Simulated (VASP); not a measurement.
Output of a VASP run:

File OSZICAR:
```
       N       E                     dE             d eps       ncg     rms          rms(c)
DAV:   1     0.376845509024E+03    0.37685E+03   -0.20105E+04   680   0.130E+03
DAV:   2    -0.317796063395E+02   -0.40863E+03   -0.39953E+03   916   0.354E+02
DAV:   3    -0.638141126238E+02   -0.32035E+02   -0.31963E+02   952   0.963E+01
DAV:   4    -0.653752865222E+02   -0.15612E+01   -0.15593E+01  1104   0.196E+01
DAV:   5    -0.654404468484E+02   -0.65160E-01   -0.65146E-01   960   0.272E+00    0.633E+00
DAV:   6    -0.588706037058E+02    0.65698E+01   -0.44128E+00  1032   0.154E+01    0.626E+00
DAV:   7    -0.530078648119E+02    0.58627E+01   -0.14350E+00   752   0.770E+00    0.250E+00
DAV:   8    -0.531384499644E+02   -0.13059E+00   -0.85933E-01   776   0.465E+00    0.681E-01
DAV:   9    -0.540124522855E+02   -0.87400E+00   -0.63217E-01   692   0.629E+00    0.125E+00
DAV:  10    -0.538254174252E+02    0.18703E+00   -0.48920E-02   960   0.197E+00    0.134E+00
DAV:  11    -0.541735863336E+02   -0.34817E+00   -0.90369E-02   748   0.291E+00    0.124E+00
DAV:  12    -0.544612346206E+02   -0.28765E+00   -0.85202E-02   728   0.245E+00    0.626E-01
DAV:  13    -0.545014524132E+02   -0.40218E-01   -0.11522E-01   708   0.275E+00    0.298E-01
DAV:  14    -0.545125639916E+02   -0.11112E-01   -0.55728E-03   968   0.618E-01    0.271E-01
DAV:  15    -0.545082379619E+02    0.43260E-02   -0.50565E-03   760   0.624E-01    0.268E-01
DAV:  16    -0.545373937420E+02   -0.29156E-01   -0.13674E-02   728   0.739E-01    0.185E-01
DAV:  17    -0.545426970787E+02   -0.53033E-02   -0.22182E-03   752   0.434E-01    0.184E-01
DAV:  18    -0.545423116922E+02    0.38539E-03   -0.95124E-04   768   0.245E-01    0.856E-02
DAV:  19    -0.545431915985E+02   -0.87991E-03   -0.28897E-04   800   0.138E-01    0.664E-02
DAV:  20    -0.545432745383E+02   -0.82940E-04   -0.15944E-04   764   0.107E-01    0.382E-02
DAV:  21    -0.545436187104E+02   -0.34417E-03   -0.20077E-04   752   0.117E-01    0.201E-02
DAV:  22    -0.545436563124E+02   -0.37602E-04   -0.28534E-05   788   0.459E-02    0.116E-02
DAV:  23    -0.545436604717E+02   -0.41594E-05   -0.40641E-06   660   0.179E-02    0.779E-03
DAV:  24    -0.545436638716E+02   -0.33999E-05   -0.21200E-06   500   0.145E-02    0.583E-03
DAV:  25    -0.545436638478E+02    0.23817E-07   -0.64641E-07   480   0.754E-03
   1 F= -.54543664E+02 E0= -.54543664E+02  d E =-.545437E+02
```

OUTCAR:
```
------------------------ aborting loop because EDIFF is reached ----------------------------------------
  FORCE on cell =-STRESS in cart. coord.  units (eV):
  Direction    XX          YY          ZZ          XY          YZ          ZX
  --------------------------------------------------------------------------------------
  Total       -0.0046924     -0.0087881     -0.0351050      0.0000000      0.0000000      0.0000000
  in kB       -0.0443469     -0.0830544     -0.3317693      0.0000000      0.0000000      0.0000000
  external PRESSURE =      -0.1530569 kB  Pullay stress =       0.0000000 kB
  volume of cell :      169.53
      direct lattice vectors                 reciprocal lattice vectors
     4.161630690  0.000000000  0.000000000     0.240290423  0.000000000  0.000000000
     0.000000000  6.270026894  0.000000000     0.000000000  0.159488949  0.000000000
     0.000000000  0.000000000  6.496958622     0.000000000  0.000000000  0.153918173
 POSITION                                       TOTAL-FORCE (eV/Angst)
 -----------------------------------------------------------------------------------
      0.00000      0.00000      0.00000         0.000000      0.000000      0.000000
      2.08082      3.13501      3.24848         0.000000      0.000000      0.000000
      0.00000      1.73720      2.12801         0.000000     -0.004795      0.007477
      2.08082      4.87221      1.12047         0.000000     -0.004795     -0.007477
      2.08082      1.39782      5.37649        -0.000000      0.004795      0.007477
      0.00000      4.53283      4.36895         0.000000      0.004795     -0.007477
 -----------------------------------------------------------------------------------
    total drift:                                0.000000      0.000000      0.000000
  FREE ENERGIE OF THE ION-ELECTRON SYSTEM (eV)
  ---------------------------------------------------
  free  energy   TOTEN  =       -54.5436638478 eV

  energy  without entropy=      -54.5436638478  energy(sigma->0) =      -54.54366385

 reached required accuracy - stopping structural energy minimisation
```
(Selected blocks of OUTCAR.)

### POSCAR
```
CaCl2
1
    4.1616306900     0.0000000000     0.0000000000
    0.0000000000     6.2700268943     0.0000000000
    0.0000000000     0.0000000000     6.4969586217
Ca Cl
2 4
Direct
  0.0000000000   0.0000000000   0.0000000000
  0.5000000000   0.5000000000   0.5000000000
  0.0000000000   0.2770637264   0.3275391814
  0.5000000000   0.7770637264   0.1724608186
  0.5000000000   0.2229362736   0.8275391814
  0.0000000000   0.7229362736   0.6724608186
```

**Question.** Reconstruct the remaining input files.

**Answer.** This is not unique; one that fits is the input of the run itself, r2SCAN meta-GGA, plane waves, VASP's PBE PAW potentials (set 64).

### INCAR
```
! general
SYSTEM  = CaCl2
PREC    = Accurate
ENCUT   = 400
LREAL   = .FALSE.
LASPH   = .TRUE.

! electronic loop
EDIFF   = 1E-6
NELM    = 100
ALGO    = Normal
LMIXTAU = .TRUE.

! smearing
ISMEAR  = 0
SIGMA   = 0.05

! functional
METAGGA = R2SCAN

! ions
IBRION  = 2
NSW     = 60
ISIF    = 3
EDIFFG  = -0.02

! output
LWAVE   = .FALSE.
LCHARG  = .FALSE.
```

File KPOINTS:
```
kpoints
0
gamma
5 3 3
0 0 0
```

POTCAR, in this order: Ca_sv Cl (PBE.64 set). Program: vasp_std.

The compound is CaCl2 in the sg58 structure. It was relaxed first. The start is the result of an earlier pass.
